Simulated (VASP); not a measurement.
Here is the system:

```
Mg2Ge
1.0
    0.00000     3.15635     3.20442
    3.15635     0.00000     3.20442
    3.15635     3.15635     0.00000
Mg Ge
2 1
Direct
  0.25000   0.25000   0.25000
  0.75000   0.75000   0.75000
  0.00000   0.00000   0.00000
```

These are PBE GGA, VASP's PBE PAW potentials (set 64) (plane waves; VASP 6.6.1) values and carry that method's errors. Run with 480 eV cut-off, 8×8×8 Γ-centred mesh, Gaussian smearing of 0.050 eV, potentials Mg Ge_d.

Question: Predict the energy per atom (σ→0), pressure.

Answer: 
```
Property                        Value
---------------------  --------------
energy per atom (σ→0)  -2.781 eV/atom
pressure                    17.3 kbar
```

The absolute energy has meaning only against runs of the same code, potentials and settings.

The compound is Mg2Ge in the antifluorite structure. This cell was strained or had an atom moved on purpose.
